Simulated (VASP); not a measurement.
Level of theory: PBEsol GGA, VASP's PBE PAW potentials (set 64) (plane waves; VASP 6.6.1).

Input for VASP

### KPOINTS
```
Automatic mesh
0
Gamma
7 7 5
0 0 0
```

### POSCAR
```
SnS2
1.0
  1.7775636831  -3.0788315087   0.0000000000
  1.7775636831   3.0788315087   0.0000000000
  0.0000000000   0.0000000000   5.1761428982
Sn S
1 2
Cart
  1.7775636831  -3.0788315087   0.0000000000
  1.7775636831   1.0262792221   1.4704442829
  1.7775636831  -1.0262792221   3.7056986153
```

INCAR:
```
SYSTEM = SnS2
PREC = Accurate
ENCUT = 500
EDIFF = 1E-6
NELM = 100
ALGO = Normal
LREAL = .FALSE.
LASPH = .TRUE.
ISMEAR = 0
SIGMA = 0.05
GGA = PS
LMAXMIX = 4
LWAVE = .FALSE.
LCHARG = .FALSE.
IBRION = 2
ISIF = 3
NSW = 40
EDIFFG = -0.02
PSTRESS = 100
```

POTCAR, in this order: Sn_d S (PBE.64 set). Program: vasp_std.

What VASP printed:

**OSZICAR**
```
       N       E                     dE             d eps       ncg     rms          rms(c)
DAV:   1     0.202183515396E+03    0.20218E+03   -0.12861E+04  1088   0.191E+03
DAV:   2     0.677188140681E+01   -0.19541E+03   -0.19193E+03  1185   0.423E+02
DAV:   3    -0.137189624455E+02   -0.20491E+02   -0.19841E+02  1361   0.121E+02
DAV:   4    -0.144058961098E+02   -0.68693E+00   -0.68580E+00  1370   0.229E+01
DAV:   5    -0.144213763747E+02   -0.15480E-01   -0.15478E-01  1633   0.354E+00    0.107E+01
DAV:   6    -0.140274052274E+02    0.39397E+00   -0.89940E-01  1619   0.120E+01    0.720E+00
DAV:   7    -0.139895350277E+02    0.37870E-01   -0.31299E-01  1455   0.446E+00    0.153E+00
DAV:   8    -0.139855655318E+02    0.39695E-02   -0.34339E-02  1399   0.209E+00    0.680E-01
DAV:   9    -0.139854586403E+02    0.10689E-03   -0.23881E-03  1294   0.376E-01    0.145E-01
DAV:  10    -0.139854537146E+02    0.49257E-05   -0.27425E-04  1544   0.147E-01    0.793E-02
DAV:  11    -0.139854639850E+02   -0.10270E-04   -0.22217E-05  1252   0.346E-02    0.264E-02
DAV:  12    -0.139854673052E+02   -0.33202E-05   -0.30980E-06  1347   0.141E-02    0.137E-02
DAV:  13    -0.139854673897E+02   -0.84568E-07   -0.41904E-07   853   0.633E-03
   1 F= -.10449268E+02 E0= -.10449268E+02  d E =-.104493E+02
```

**OUTCAR**
```
------------------------ aborting loop because EDIFF is reached ----------------------------------------
  FORCE on cell =-STRESS in cart. coord.  units (eV):
  Direction    XX          YY          ZZ          XY          YZ          ZX
  --------------------------------------------------------------------------------------
  Total        3.5776628      3.5776649      3.5039792      0.0000000     -0.0000000     -0.0000000
  in kB      101.1725380    101.1725969     99.0888442      0.0000000     -0.0000000     -0.0000000
  external PRESSURE =       0.4779930 kB  Pullay stress =     100.0000000 kB
  volume of cell :       56.66
      direct lattice vectors                 reciprocal lattice vectors
     1.777563683 -3.078831509  0.000000000     0.281283875 -0.162399273  0.000000000
     1.777563683  3.078831509  0.000000000     0.281283875  0.162399273  0.000000000
     0.000000000  0.000000000  5.176142898     0.000000000  0.000000000  0.193194048
  FREE ENERGIE OF THE ION-ELECTRON SYSTEM (eV)
  ---------------------------------------------------
  free  energy   TOTEN  =       -13.9854673897 eV

  energy  without entropy=      -13.9854673897  energy(sigma->0) =      -13.98546739
  enthalpy is  TOTEN    =       -10.4492678612 eV   P V=        3.5361995285

 reached required accuracy - stopping structural energy minimisation
```
(Selected blocks of OUTCAR.)

File OUTCAR:
```
 val. band max:        7.6301121757   @ k =   0.0000   0.0000   0.0000

 cond. band min:       8.3113581148   @ k =   0.2857   0.2857   0.0000


 Fermi energy:         7.8778437881

 k-point     1 :       0.0000    0.0000    0.0000
  band No.  band energies     occupation
      1     -13.9630      2.00000
      2     -13.9630      2.00000
      3     -13.9077      2.00000
      4     -13.8683      2.00000
      5     -13.8683      2.00000
      6      -7.7388      2.00000
      7      -4.8092      2.00000
      8       0.1900      2.00000
      9       6.2520      2.00000
     10       6.2520      2.00000
     11       6.3121      2.00000
     12       6.3121      2.00000
     13       7.6301      2.00000
     14       9.1993      0.00000
     15      10.4748      0.00000
     16      12.6865      0.00000
     17      12.6865      0.00000

 k-point     2 :       0.1429   -0.0000    0.0000
  band No.  band energies     occupation
      1     -13.9805      2.00000
      2     -13.9475      2.00000
      3     -13.8958      2.00000
      4     -13.8787      2.00000
      5     -13.8669      2.00000
      6      -7.4839      2.00000
      7      -4.6412      2.00000
      8       0.3690      2.00000
      9       4.3183      2.00000
     10       5.3353      2.00000
     11       5.5445      2.00000
     12       6.8673      2.00000
     13       7.6160      2.00000
     14      10.2368      0.00000
     15      11.3316      0.00000
     16      12.2524      0.00000
     17      12.8991      0.00000

 k-point     3 :       0.2857    0.0000    0.0000
  band No.  band energies     occupation
      1     -14.0262      2.00000
      2     -13.9241      2.00000
      3     -13.9054      2.00000
      4     -13.8591      2.00000
      5     -13.8520      2.00000
      6      -6.7522      2.00000
      7      -4.3165      2.00000
      8       0.5863      2.00000
      9       2.4777      2.00000
     10       4.0115      2.00000
     11       4.4563      2.00000
...
```

Without a dispersion term in the relaxation, distances and binding between the weakly bound layers, chains or molecules are unreliable, and so is what depends on them. Unless said otherwise, spin-orbit coupling is left out, though it shifts the bands of the heavy elements here.

The compound is SnS2 in the 1T layered structure. It was relaxed first under an external pressure of 10 GPa.
